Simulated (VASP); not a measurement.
Calculation: PBEsol GGA, VASP's PBE PAW potentials (set 64) (plane waves; VASP).

VASP input:

POSCAR:
```
Nb2CS2
1
    3.2422429908    -0.0000000000     0.0000000000
   -1.6211214954     2.8078648551     0.0000000000
   -0.0000000000    -0.0000000000     9.2396377062
Nb C S
2 1 2
Direct
  0.6666670000   0.3333330000   0.8717499605
  0.3333330000   0.6666670000   0.1282500395
  0.0000000000   0.0000000000   0.0000000000
  0.6666670000   0.3333330000   0.3048712942
  0.3333330000   0.6666670000   0.6951287058
```

**INCAR**
```
SYSTEM = Nb2CS2
PREC = Accurate
ENCUT = 520
EDIFF = 1E-6
NELM = 100
ALGO = Normal
LREAL = .FALSE.
LASPH = .TRUE.
ISMEAR = 1
SIGMA = 0.1
GGA = PS
LMAXMIX = 4
LWAVE = .FALSE.
LCHARG = .FALSE.
IBRION = 2
ISIF = 3
NSW = 60
EDIFFG = -0.02
```

File KPOINTS:
```
Automatic mesh
0
gamma
  10 10 3
```

POTCAR, in this order: Nb_sv C S (PBE.64 set). Program: vasp_std.

The run wrote:

File OSZICAR:
```
...
DAV:   6    -0.452213261158E+02   -0.30419E-04   -0.51067E-05  2593   0.496E-02    0.319E-02
DAV:   7    -0.452213486917E+02   -0.22576E-04   -0.78171E-05  3584   0.608E-02    0.129E-02
DAV:   8    -0.452213491858E+02   -0.49409E-06   -0.10231E-05  2324   0.184E-02    0.304E-03
DAV:   9    -0.452213494254E+02   -0.23961E-06   -0.76413E-07  1162   0.771E-03
  11 F= -.45221349E+02 E0= -.45220885E+02  d E =-.345957E-02
       N       E                     dE             d eps       ncg     rms          rms(c)
DAV:   1    -0.452459627069E+02   -0.24614E-01   -0.39424E+00  2052   0.170E+01    0.149E+00
DAV:   2    -0.452312326109E+02    0.14730E-01   -0.34757E-01  2175   0.535E+00    0.806E-01
DAV:   3    -0.452269551255E+02    0.42775E-02   -0.20981E-02  2617   0.114E+00    0.412E-01
DAV:   4    -0.452245448834E+02    0.24102E-02   -0.10084E-02  2964   0.621E-01    0.140E-01
DAV:   5    -0.452246688660E+02   -0.12398E-03   -0.20647E-03  3582   0.272E-01    0.120E-01
DAV:   6    -0.452247735765E+02   -0.10471E-03   -0.21761E-04  2560   0.101E-01    0.635E-02
DAV:   7    -0.452248508505E+02   -0.77274E-04   -0.30661E-04  3592   0.121E-01    0.262E-02
DAV:   8    -0.452248514224E+02   -0.57185E-06   -0.43558E-05  2397   0.376E-02    0.632E-03
DAV:   9    -0.452248522767E+02   -0.85435E-06   -0.46607E-06  2112   0.151E-02
  12 F= -.45224852E+02 E0= -.45224316E+02  d E =-.696243E-02
       N       E                     dE             d eps       ncg     rms          rms(c)
DAV:   1    -0.453166006209E+02   -0.91749E-01   -0.15878E+01  2068   0.343E+01    0.294E+00
DAV:   2    -0.452557225742E+02    0.60878E-01   -0.14153E+00  2177   0.108E+01    0.158E+00
DAV:   3    -0.452374737440E+02    0.18249E-01   -0.86384E-02  2561   0.230E+00    0.783E-01
DAV:   4    -0.452290632215E+02    0.84105E-02   -0.35985E-02  2956   0.114E+00    0.288E-01
DAV:   5    -0.452294800468E+02   -0.41683E-03   -0.84258E-03  3598   0.583E-01    0.246E-01
DAV:   6    -0.452298875219E+02   -0.40748E-03   -0.12925E-03  2602   0.229E-01    0.126E-01
DAV:   7    -0.452301505531E+02   -0.26303E-03   -0.12918E-03  3592   0.249E-01    0.467E-02
DAV:   8    -0.452301530856E+02   -0.25325E-05   -0.16825E-04  2398   0.742E-02    0.987E-03
DAV:   9    -0.452301555952E+02   -0.25096E-05   -0.21534E-05  2524   0.310E-02    0.876E-03
DAV:  10    -0.452301556558E+02   -0.60535E-07   -0.24243E-06  1881   0.119E-02
  13 F= -.45230156E+02 E0= -.45229399E+02  d E =-.122658E-01
       N       E                     dE             d eps       ncg     rms          rms(c)
DAV:   1    -0.455688273917E+02   -0.33867E+00   -0.64414E+01  2060   0.704E+01    0.618E+00
DAV:   2    -0.453242461388E+02    0.24458E+00   -0.57149E+00  2155   0.216E+01    0.294E+00
DAV:   3    -0.452428494825E+02    0.81397E-01   -0.42640E-01  2696   0.521E+00    0.155E+00
DAV:   4    -0.452221129320E+02    0.20737E-01   -0.13013E-01  2701   0.197E+00    0.779E-01
DAV:   5    -0.452197665540E+02    0.23464E-02   -0.53224E-02  3581   0.162E+00    0.545E-01
DAV:   6    -0.452213769804E+02   -0.16104E-02   -0.82422E-03  2410   0.516E-01    0.326E-01
DAV:   7    -0.452226144157E+02   -0.12374E-02   -0.46868E-03  3591   0.461E-01    0.745E-02
DAV:   8    -0.452226507756E+02   -0.36360E-04   -0.35080E-04  2486   0.133E-01    0.361E-02
DAV:   9    -0.452226531591E+02   -0.23836E-05   -0.72772E-05  3503   0.571E-02    0.201E-02
DAV:  10    -0.452226541410E+02   -0.98183E-06   -0.31160E-06  1989   0.136E-02
  14 F= -.45222654E+02 E0= -.45222097E+02  d E =-.476429E-02
       N       E                     dE             d eps       ncg     rms          rms(c)
DAV:   1    -0.454579406664E+02   -0.23529E+00   -0.41798E+01  2068   0.553E+01    0.551E+00
DAV:   2    -0.452999496493E+02    0.15799E+00   -0.37091E+00  2220   0.176E+01    0.293E+00
DAV:   3    -0.452582689800E+02    0.41681E-01   -0.22134E-01  2756   0.368E+00    0.168E+00
DAV:   4    -0.452280428027E+02    0.30226E-01   -0.15160E-01  3246   0.237E+00    0.525E-01
DAV:   5    -0.452294175763E+02   -0.13748E-02   -0.18934E-02  2871   0.758E-01    0.425E-01
DAV:   6    -0.452304783500E+02   -0.10608E-02   -0.17947E-03  2926   0.319E-01    0.248E-01
DAV:   7    -0.452312043933E+02   -0.72604E-03   -0.24918E-03  3590   0.358E-01    0.895E-02
DAV:   8    -0.452312030175E+02    0.13758E-05   -0.35040E-04  2381   0.101E-01    0.274E-02
DAV:   9    -0.452312040515E+02   -0.10340E-05   -0.38849E-05  3117   0.456E-02    0.208E-02
DAV:  10    -0.452312035032E+02    0.54830E-06   -0.75021E-06  2249   0.184E-02
  15 F= -.45231204E+02 E0= -.45230398E+02  d E =-.133137E-01
       N       E                     dE             d eps       ncg     rms          rms(c)
DAV:   1    -0.452357091771E+02   -0.45051E-02   -0.12465E+00  1808   0.863E+00    0.781E-01
DAV:   2    -0.452359278458E+02   -0.21867E-03   -0.92445E-02  2183   0.283E+00    0.363E-01
DAV:   3    -0.452345987268E+02    0.13291E-02   -0.62224E-03  3034   0.609E-01    0.214E-01
DAV:   4    -0.452341019714E+02    0.49676E-03   -0.18013E-03  2941   0.304E-01    0.627E-02
DAV:   5    -0.452340369677E+02    0.65004E-04   -0.45739E-04  2896   0.135E-01    0.238E-02
DAV:   6    -0.452340353518E+02    0.16159E-05   -0.60507E-05  2566   0.496E-02    0.177E-02
DAV:   7    -0.452340349050E+02    0.44684E-06   -0.79374E-06  2267   0.191E-02
  16 F= -.45234035E+02 E0= -.45233242E+02  d E =-.283140E-02
       N       E                     dE             d eps       ncg     rms          rms(c)
DAV:   1    -0.452346370110E+02   -0.60166E-03   -0.22177E-01  1808   0.364E+00    0.336E-01
DAV:   2    -0.452346808736E+02   -0.43863E-04   -0.16522E-02  2181   0.120E+00    0.156E-01
DAV:   3    -0.452344470166E+02    0.23386E-03   -0.10931E-03  3045   0.255E-01    0.927E-02
DAV:   4    -0.452343544587E+02    0.92558E-04   -0.33227E-04  2940   0.130E-01    0.275E-02
DAV:   5    -0.452343428786E+02    0.11580E-04   -0.79076E-05  2871   0.564E-02    0.103E-02
DAV:   6    -0.452343424881E+02    0.39055E-06   -0.10486E-05  2318   0.205E-02    0.712E-03
DAV:   7    -0.452343423340E+02    0.15407E-06   -0.13336E-06  1522   0.930E-03
  17 F= -.45234342E+02 E0= -.45233565E+02  d E =-.313883E-02
       N       E                     dE             d eps       ncg     rms          rms(c)
DAV:   1    -0.452361247441E+02   -0.17823E-02   -0.75261E-02  2104   0.251E+00    0.228E-01
DAV:   2    -0.452351366882E+02    0.98806E-03   -0.88888E-03  2545   0.778E-01    0.141E-01
DAV:   3    -0.452349346908E+02    0.20200E-03   -0.76978E-04  2902   0.190E-01    0.624E-02
DAV:   4    -0.452348483767E+02    0.86314E-04   -0.36610E-04  3175   0.142E-01    0.230E-02
DAV:   5    -0.452348535021E+02   -0.51254E-05   -0.42793E-05  2820   0.386E-02    0.155E-02
DAV:   6    -0.452348557579E+02   -0.22558E-05   -0.24955E-06  1896   0.121E-02    0.836E-03
DAV:   7    -0.452348578331E+02   -0.20752E-05   -0.22375E-06  1624   0.142E-02    0.270E-03
DAV:   8    -0.452348580124E+02   -0.17932E-06   -0.58621E-07  1269   0.968E-03
  18 F= -.45234858E+02 E0= -.45234091E+02  d E =-.515678E-03
       N       E                     dE             d eps       ncg     rms          rms(c)
DAV:   1    -0.452357786498E+02   -0.92082E-03   -0.46745E-02  2103   0.197E+00    0.180E-01
DAV:   2    -0.452351606036E+02    0.61805E-03   -0.55293E-03  2545   0.614E-01    0.111E-01
DAV:   3    -0.452350344759E+02    0.12613E-03   -0.48134E-04  2880   0.150E-01    0.491E-02
DAV:   4    -0.452349811767E+02    0.53299E-04   -0.22849E-04  3167   0.112E-01    0.182E-02
DAV:   5    -0.452349846473E+02   -0.34706E-05   -0.26709E-05  2704   0.304E-02    0.124E-02
DAV:   6    -0.452349862454E+02   -0.15980E-05   -0.14454E-06  1636   0.992E-03    0.654E-03
DAV:   7    -0.452349877693E+02   -0.15240E-05   -0.12818E-06  1390   0.118E-02    0.215E-03
DAV:   8    -0.452349879196E+02   -0.15022E-06   -0.44081E-07  1153   0.869E-03
  19 F= -.45234988E+02 E0= -.45234228E+02  d E =-.645586E-03
```

OUTCAR:
```
------------------------ aborting loop because EDIFF is reached ----------------------------------------
  FORCE on cell =-STRESS in cart. coord.  units (eV):
  Direction    XX          YY          ZZ          XY          YZ          ZX
  --------------------------------------------------------------------------------------
  Total        0.0616945      0.0616945      0.0315039     -0.0000000     -0.0000000      0.0000000
  in kB        1.2644831      1.2644832      0.6457009     -0.0000000     -0.0000000      0.0000000
  external PRESSURE =       1.0582224 kB  Pullay stress =       0.0000000 kB
  volume of cell :       78.17
      direct lattice vectors                 reciprocal lattice vectors
     3.240856496 -0.000000000  0.000000000     0.308560407  0.178147430 -0.000000000
    -1.620428248  2.806664115 -0.000000000     0.000000000  0.356294861 -0.000000000
     0.000000000  0.000000000  8.593970379    -0.000000000  0.000000000  0.116360652
  FREE ENERGIE OF THE ION-ELECTRON SYSTEM (eV)
  ---------------------------------------------------
  free  energy   TOTEN  =       -45.2349879196 eV

  energy  without entropy=      -45.2327093769  energy(sigma->0) =      -45.23422841

 reached required accuracy - stopping structural energy minimisation
```
(Selected blocks of OUTCAR.)

File CONTCAR:
```
Nb2CS2
   1.00000000000000
     3.2408564961661210   -0.0000000000000003    0.0000000000000001
    -1.6204282480830607    2.8066641154323846   -0.0000000000000001
     0.0000000000000004    0.0000000000000010    8.5939703791041655
  Nb              C               S
     2     1     2
Direct
     0.6666669999999968    0.3333330000000032    0.8620304389487496
     0.3333330000000032    0.6666669999999968    0.1379695610512505
     0.0000000000000000    0.0000000000000000    0.0000000000000000
     0.6666669999999968    0.3333330000000032    0.3280720607078879
     0.3333330000000032    0.6666669999999968    0.6719279392921120
```

Energy and stress use the plane-wave basis of the starting cell. Without a dispersion term in the relaxation, distances and binding between the weakly bound layers, chains or molecules are unreliable, and so is what depends on them.

The structure comes from a computed database's Nb2CS2 entry (P-3m1); how it stands against other phases isn't given here. This run relaxes it. Symmetry was kept, so distortions that lower it aren't found. The start is the result of an earlier pass.
